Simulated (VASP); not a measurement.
A convergence study with VASP on Co (hcp): a few settings are varied, all else stays as given below, so the limit is that of these other settings. The cell's lengths are 1 % over those of the tabulated start and one atom is moved, so it is off equilibrium.

```yaml
crystal:
  lattice:
    - [1.26755, -2.19546, 0.00000]
    - [1.26755, 2.19546, 0.00000]
    - [0.00000, 0.00000, 4.11070]
  atoms:
    - { symbol: Co, position: [0.33333, 0.66667, 0.25000], spin: 1.8 }
    - { symbol: Co, position: [0.69057, 0.35724, 0.75000], spin: 1.8 }
```

Level of theory: PBE GGA, VASP's PBE PAW potentials (set 64) (plane waves; VASP). The last row used: ADDGRID = .TRUE., 500 eV cut-off, 18×18×10 Γ-centred mesh, first-order Methfessel-Paxton smearing of 0.10 eV, potentials Co.

```
setting                                         E (eV/atom)  pressure (GPa)  largest force (eV/Å)  moment (μB)  plane waves
----------------------------------------------  -----------  --------------  --------------------  -----------  -----------
ADDGRID = unset, ENCUT = 200, PREC = Low            -6.5163         -120.28                 0.065        3.209          162
ADDGRID = unset, ENCUT = 200, PREC = Normal         -6.5155         -120.27                 0.063        3.209          162
ADDGRID = .TRUE., ENCUT = 200, PREC = Normal        -6.5155         -120.25                 0.063        3.209          162
ADDGRID = .TRUE., ENCUT = 200, PREC = Accurate      -6.5094         -120.80                 0.064        3.209          162
ADDGRID = unset, ENCUT = 300, PREC = Low            -7.0226          -10.95                 0.118        3.232          287
ADDGRID = unset, ENCUT = 300, PREC = Normal         -7.0216          -10.99                 0.116        3.232          287
ADDGRID = .TRUE., ENCUT = 300, PREC = Normal        -7.0216          -10.99                 0.116        3.232          287
ADDGRID = .TRUE., ENCUT = 300, PREC = Accurate      -7.0218          -10.98                 0.116        3.232          287
ADDGRID = unset, ENCUT = 400, PREC = Low            -7.0140          -11.13                 0.119        3.231          428
ADDGRID = unset, ENCUT = 400, PREC = Normal         -7.0130          -11.17                 0.116        3.231          428
ADDGRID = .TRUE., ENCUT = 400, PREC = Normal        -7.0129          -11.17                 0.117        3.231          428
ADDGRID = .TRUE., ENCUT = 400, PREC = Accurate      -7.0130          -11.16                 0.117        3.231          428
ADDGRID = unset, ENCUT = 500, PREC = Low            -7.0132          -10.60                 0.119        3.230          592
ADDGRID = unset, ENCUT = 500, PREC = Normal         -7.0120          -10.65                 0.117        3.230          592
ADDGRID = .TRUE., ENCUT = 500, PREC = Normal        -7.0120          -10.65                 0.117        3.230          592
ADDGRID = .TRUE., ENCUT = 500, PREC = Accurate      -7.0120          -10.65                 0.117        3.230          592
```

Left out are rungs that failed or repeat a setting and relaxations that didn't move; long series are thinned to 24 rows.

The compound is Co in the hcp structure. The cell was not relaxed at this level, it is distorted from the ideal structure. The moment is the total of the two-atom cell, not per atom. The spin order is the ferromagnetic one that the start imposed; others were not tried in this run.
